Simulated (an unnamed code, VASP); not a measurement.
# W10Se (W(100)-c(2x2)-Se, hollow site): VASP beside the unnamed code, part 2 of 2

Wanted: the spread between two codes on one cell, functional and k mesh. The cell is taken from a series of runs on this material, whose earlier steps may have relaxed, scaled, displaced or heated it; both programs get it as it stands.

VASP 6.6.1 and the unnamed code.

So far: Starting point; the unnamed code: relaxation, PBEsol.

## 3. VASP: single point, PBEsol

Level of this step: PBEsol, no spin polarisation; plane waves and PAW (W, Se) (VASP).

The same cell, functional, mesh and smearing now go to VASP, with its own data sets and cutoff.

Lines of VASP's logs that name or quote its potential files are left out.

The input, INCAR:

```
SYSTEM = W10Se
PREC = Accurate
ENCUT = 520
EDIFF = 1E-06
NELM = 120
ISMEAR = -1
SIGMA = 0.1
LREAL = .FALSE.
ALGO = Normal
GGA = PS
NBANDS = 44
LASPH = .TRUE.
LORBIT = 11
LWAVE = .FALSE.
LCHARG = .FALSE.
ISIF = 2
LDIPOL = .TRUE.
IDIPOL = 3
DIPOL = 0.5 0.5 0.481
LVHAR = .TRUE.
GGA_COMPAT = .FALSE.
NELMDL = -8
KPAR = 2
```

The input, POSCAR:

```
W10Se
1.0
    4.4689148571      0.0000000000      0.0000000000
    0.0000000000      4.4689148571      0.0000000000
    0.0000000000      0.0000000000     25.1304408303
W Se
10 1
Direct
    0.9999999041      0.0000000000      0.3382352127
    0.4999999041      0.5000000000      0.3382352127
    0.9999999041      0.5000000000      0.4011071699
    0.4999999041      0.0000000000      0.4011071699
    0.9999999041      0.0000000000      0.4639791271
    0.4999999041      0.5000000000      0.4639791271
    0.9999999041      0.5000000000      0.5268510843
    0.4999999041      0.0000000000      0.5268510843
    0.9999999041      0.0000000000      0.5897230415
    0.4999999041      0.5000000000      0.5897230415
    0.4999999041      0.0000000000      0.6617647940
```

The input, KPOINTS:

```
Automatic mesh
0
Gamma
6 6 1
0 0 0
```

The projector-augmented-wave data sets are W and Se (PBE family, release 64).

On the command line:

```bash
> mpirun -np 2 vasp_std
```

Numbers of over 12 decimals in the logs are rounded to 6 here.

Output:

```text
[banner, memory and clock lines left out]
running    2 mpi-ranks, on    1 nodes
 distrk:  each k-point on    1 cores,    2 groups
 distr:  one band on    1 cores,    1 groups

 POSCAR found type information on POSCAR W Se
 POSCAR found :  2 types and      11 ions
|                                                                             |
|               ----> ADVICE to this user running VASP <----                  |
|                                                                             |
|     You enforced a specific xc type in the INCAR file but a different       |
|     [... a line on the potential file left out ...]
|     I HOPE YOU KNOW WHAT YOU ARE DOING!                                     |
|                                                                             |

 LDA part: xc-table for (Slater+PW92), standard interpolation
 POSCAR, INCAR and KPOINTS ok, starting setup
 FFT: planning ... GRIDC
 FFT: planning ... GRID_SOFT
 FFT: planning ... GRID
 WAVECAR not read
 entering main loop
       N       E                     dE             d eps       ncg     rms          rms(c)
DAV:   1     0.352189705127E+03    0.35219E+03   -0.24065E+04   880   0.118E+03
DAV:   2    -0.929783420924E+02   -0.44517E+03   -0.42083E+03  1256   0.252E+02
DAV:   3    -0.141370913424E+03   -0.48393E+02   -0.46625E+02  1064   0.809E+01
DAV:   4    -0.144551514812E+03   -0.31806E+01   -0.31205E+01  1416   0.189E+01
DAV:   5    -0.144658101492E+03   -0.10659E+00   -0.10590E+00  1400   0.356E+00
DAV:   6    -0.144662538121E+03   -0.44366E-02   -0.44127E-02  1504   0.585E-01
DAV:   7    -0.144662781448E+03   -0.24333E-03   -0.24200E-03  1416   0.115E-01
DAV:   8    -0.144662794106E+03   -0.12658E-04   -0.12574E-04  1488   0.225E-02    0.595E+01
DAV:   9    -0.153646686761E+03   -0.89839E+01   -0.10635E+02  1528   0.310E+01    0.341E+01
DAV:  10    -0.404277349767E+03   -0.25063E+03   -0.30013E+03  1616   0.153E+02    0.497E+01
DAV:  11    -0.164631157798E+03    0.23965E+03   -0.98387E+02  1528   0.102E+02    0.284E+01
DAV:  12    -0.143001147413E+03    0.21630E+02   -0.27804E+02  1416   0.600E+01    0.174E+01
DAV:  13    -0.137137981180E+03    0.58632E+01   -0.44837E+01  1456   0.232E+01    0.106E+01
DAV:  14    -0.135643112421E+03    0.14949E+01   -0.56271E+00  1472   0.804E+00    0.732E+00
[...]
DAV:  32    -0.134417046941E+03   -0.92995E-05   -0.18782E-06   808   0.396E-03    0.554E-03
DAV:  33    -0.134417054111E+03   -0.71702E-05   -0.17546E-06   768   0.314E-03    0.317E-03
DAV:  34    -0.134417063199E+03   -0.90878E-05   -0.78762E-07   704   0.306E-03    0.234E-03
DAV:  35    -0.134417069616E+03   -0.64178E-05   -0.55234E-07   648   0.240E-03    0.307E-03
DAV:  36    -0.134417075542E+03   -0.59258E-05   -0.47178E-07   688   0.237E-03    0.261E-03
DAV:  37    -0.134417083016E+03   -0.74734E-05   -0.85563E-07   720   0.287E-03    0.127E-03
DAV:  38    -0.134417086051E+03   -0.30353E-05   -0.20379E-07   608   0.172E-03    0.871E-04
DAV:  39    -0.134417086339E+03   -0.28775E-06   -0.77254E-08   560   0.102E-03
   1 F= -.13441709E+03 E0= -.13425319E+03  d E =-.327787E+00
```

From OUTCAR (step 3):

```text
ion  position               nearest neighbor table
   1  1.000  0.000  0.338-   3 2.74   4 2.74   3 2.74   4 2.74   2 3.16   2 3.16   2 3.16   2 3.16
                             5 3.16
   2  0.500  0.500  0.338-   3 2.74   4 2.74   4 2.74   3 2.74   1 3.16   1 3.16   1 3.16   1 3.16
                             6 3.16
   3  1.000  0.500  0.401-   1 2.74   2 2.74   5 2.74   6 2.74   1 2.74   5 2.74   2 2.74   6 2.74
                             4 3.16   4 3.16   4 3.16   4 3.16   7 3.16
   4  0.500  0.000  0.401-   1 2.74   2 2.74   5 2.74   6 2.74   2 2.74   6 2.74   1 2.74   5 2.74
                             3 3.16   3 3.16   3 3.16   3 3.16   8 3.16
   5  1.000  0.000  0.464-   7 2.74   8 2.74   7 2.74   8 2.74   3 2.74   3 2.74   4 2.74   4 2.74
                             6 3.16   6 3.16   6 3.16   6 3.16   9 3.16   1 3.16
   6  0.500  0.500  0.464-   7 2.74   8 2.74   8 2.74   7 2.74   4 2.74   3 2.74   3 2.74   4 2.74
                             5 3.16   5 3.16   5 3.16   5 3.16  10 3.16   2 3.16
   7  1.000  0.500  0.527-   5 2.74   6 2.74   5 2.74   6 2.74   9 2.74   9 2.74  10 2.74  10 2.74
                             8 3.16   8 3.16   8 3.16   8 3.16   3 3.16
   8  0.500  0.000  0.527-   5 2.74   6 2.74   6 2.74   5 2.74   9 2.74  10 2.74  10 2.74   9 2.74
                             7 3.16   7 3.16   7 3.16   7 3.16   4 3.16
   9  1.000  0.000  0.590-   7 2.74   8 2.74   7 2.74   8 2.74  11 2.88  11 2.88  10 3.16  10 3.16
                            10 3.16  10 3.16   5 3.16
  10  0.500  0.500  0.590-   7 2.74   8 2.74   8 2.74   7 2.74  11 2.88  11 2.88   9 3.16   9 3.16
                             9 3.16   9 3.16   6 3.16
  11  0.500  0.000  0.662-   9 2.88  10 2.88  10 2.88   9 2.88

  LATTYP: Found a simple tetragonal cell.
 ALAT       =     4.4689148571
 C/A-ratio  =     5.6233876979

 Subroutine GETGRP returns: Found  8 space group operations
 (whereof  4 operations were pure point group operations)

The static configuration has the point symmetry C_2v.
 The point group associated with its full space group is C_4v.

 Found     10 irreducible k-points:

   k-points           NKPTS =     10   k-points in BZ     NKDIM =     10   number of bands    NBANDS=     44

   dimension x,y,z NGX =    36 NGY =   36 NGZ =  192
   dimension x,y,z NGXF=    72 NGYF=   72 NGZF=  384

   ENCUT  =  520.0 eV  38.22 Ry    6.18 a.u.   8.31  8.31 46.73*2*pi/ulx,y,z

   NELECT =      66.0000    total number of electrons

 k-points in reciprocal lattice and weights: Automatic mesh
   0.00000000  0.00000000  0.00000000       0.028
   0.16666667  0.00000000  0.00000000       0.111
   0.33333333  0.00000000  0.00000000       0.111
   0.50000000  0.00000000  0.00000000       0.056
   0.16666667  0.16666667  0.00000000       0.111
   0.33333333  0.16666667  0.00000000       0.222
   0.50000000  0.16666667  0.00000000       0.111
   0.33333333  0.33333333  0.00000000       0.111
   0.50000000  0.33333333  0.00000000       0.111
   0.50000000  0.50000000  0.00000000       0.028

 dipolmoment           0.000000      0.000000      0.075245 electrons x Angstroem

 average (electrostatic) potential at core
       1 -45.7154       2 -45.7154       3 -45.5268       4 -45.5654       5 -45.7456
       6 -45.7456       7 -45.4582       8 -45.4278       9 -45.8550      10 -45.8550
      11 -58.7067

 E-fermi :  -0.3528

 k-point     1 :       0.0000    0.0000    0.0000
  band No.  band energies     occupation
    ...
     28      -0.8798      1.98977
     29      -0.8798      1.98977
     30      -0.7835      1.97341
     31      -0.6867      1.93152
     32      -0.6032      1.84891
     33      -0.1713      0.28004
     34      -0.1713      0.28004
     35       0.0109      0.05129
     36       1.1488      0.00000
     37       1.1687      0.00000
    ...

 k-point     2 :       0.1667    0.0000    0.0000
  band No.  band energies     occupation
    ...
     29      -0.9160      1.99287
     30      -0.8816      1.98995
     31      -0.6283      1.88041
     32      -0.5975      1.84064
     33      -0.2858      0.67708
     34       0.2626      0.00424
     35       0.5590      0.00022
     36       0.6325      0.00011
     37       0.8716      0.00001
     38       0.8904      0.00001
    ...

 k-point     3 :       0.3333    0.0000    0.0000
  band No.  band energies     occupation
    ...
     30      -0.7851      1.97384
     31      -0.7059      1.94313
     32      -0.6411      1.89400
     33      -0.3470      0.97123
     34      -0.3166      0.82094
     35      -0.0426      0.08607
     36       0.1545      0.01245
     37       0.4903      0.00044
     38       0.6240      0.00011
     39       1.0701      0.00000
    ...

  Total      -24.0581456    -24.0581456    -18.4254379      0.0000000      0.0000000      0.0000000
  in kB      -76.8012810    -76.8012810    -58.8198799      0.0000000      0.0000000      0.0000000
  external PRESSURE =     -70.8074806 kB  Pullay stress =       0.0000000 kB

  energy-cutoff  :      520.00
  volume of cell :      501.89
      direct lattice vectors                 reciprocal lattice vectors
     4.468914857  0.000000000  0.000000000     0.223767969  0.000000000  0.000000000
     0.000000000  4.468914857  0.000000000     0.000000000  0.223767969  0.000000000
     0.000000000  0.000000000 25.130440830     0.000000000  0.000000000  0.039792378

 POSITION                                       TOTAL-FORCE (eV/Angst)
 -----------------------------------------------------------------------------------
      4.46891      0.00000      8.50000         0.000000      0.000000      2.096979
      2.23446      2.23446      8.50000         0.000000      0.000000      2.096979
      4.46891      2.23446     10.08000         0.000000      0.000000     -1.603767
      2.23446      0.00000     10.08000         0.000000      0.000000     -1.525270
      4.46891      0.00000     11.66000         0.000000      0.000000      0.155960
      2.23446      2.23446     11.66000         0.000000      0.000000      0.155960
      4.46891      2.23446     13.24000         0.000000      0.000000      1.362224
      2.23446      0.00000     13.24000         0.000000      0.000000      0.088976
      4.46891      0.00000     14.82000         0.000000      0.000000     -0.476312
      2.23446      2.23446     14.82000         0.000000      0.000000     -0.476312
      2.23446      0.00000     16.63044         0.000000      0.000000     -1.875418
 -----------------------------------------------------------------------------------
    total drift:                                0.000191      0.000000     -0.000461

  FREE ENERGIE OF THE ION-ELECTRON SYSTEM (eV)
  ---------------------------------------------------
  free  energy   TOTEN  =      -134.4170863385 eV

  energy  without entropy=     -134.0892997919  energy(sigma->0) =     -134.25319307

 vacuum level on the upper side and lower side of the slab         4.682         4.000

 total charge
# of ion       s       p       d       tot
------------------------------------------
    1        0.626   0.388   3.993   5.007
    2        0.626   0.388   3.993   5.007
    3        0.676   0.681   4.188   5.545
    4        0.675   0.685   4.180   5.540
    5        0.671   0.704   4.176   5.552
    6        0.671   0.704   4.176   5.552
    7        0.671   0.708   4.180   5.558
    8        0.681   0.684   4.209   5.575
    9        0.584   0.496   3.974   5.054
   10        0.584   0.496   3.974   5.054
   11        1.471   2.210   0.034   3.716
--------------------------------------------------
tot          7.936   8.144  41.078  57.158

[... 3 further parts left out ...]
```

This run has no spin polarisation, so a moment on W, if there is one, isn't seen. The data set W keeps the semicore shell frozen, which is cheaper and a little less accurate.

## 4. Differences

Known differences besides the potentials themselves: the data sets differ in valence electrons: 156 a cell in the unnamed code, 66 in VASP; the data sets hold 156 valence electrons in the unnamed code (default PAW (the set named soft_2) files) and 66 in VASP; the cutoff is 420 eV in the unnamed code and 520 eV in VASP; the unnamed code makes its cores anew for this functional, VASP keeps those of its PBE data sets. Total energies have different zeros and are not compared.

Forces on 8 of the 11 atoms, those with the largest forces and the largest differences (eV/Å; atoms numbered as in POSCAR):

```
atom       unnamed x, y, z          VASP x, y, z
  W1   0.000, 0.000, 1.885   0.000, 0.000, 2.097
  W2   0.000, 0.000, 1.885   0.000, 0.000, 2.097
  W3  0.000, 0.000, -1.581  0.000, 0.000, -1.604
  W4  0.000, 0.000, -1.502  0.000, 0.000, -1.525
  W7   0.000, 0.000, 1.328   0.000, 0.000, 1.362
  W9  0.000, 0.000, -0.274  0.000, 0.000, -0.476
 W10  0.000, 0.000, -0.274  0.000, 0.000, -0.476
Se11  0.000, 0.000, -1.822  0.000, 0.000, -1.875
```

The forces differ by 74 meV/Å r.m.s., which is 9.6 % of the r.m.s. force of 0.77 eV/Å (both taken over all components).

## 5. Results

| Quantity | Value |
| --- | --- |
| r.m.s. force difference (single point, PBEsol) | 9.6 % of the r.m.s. force |

In words: The r.m.s. force difference is 9.6 % of the r.m.s. force (single point, PBEsol), beyond the 3 % picked in this series as the mark of a large difference. What causes the difference of the single point, PBEsol pair stays open here. How closely two codes agree says nothing of how well the functional describes the real material.

[Lines on the potential files, build, host, timing and source positions are cut from VASP's logs without a mark.]

[Logs are printed without paths, hosts, clocks, repeated set-up lines and the standing remarks that a program may print on its own settings, such as how far it seeks lower states.]

[Hosts, paths, dates, database ids (printed as entryN), source tags and the programs' standing remarks are cut or masked in the printed files.]
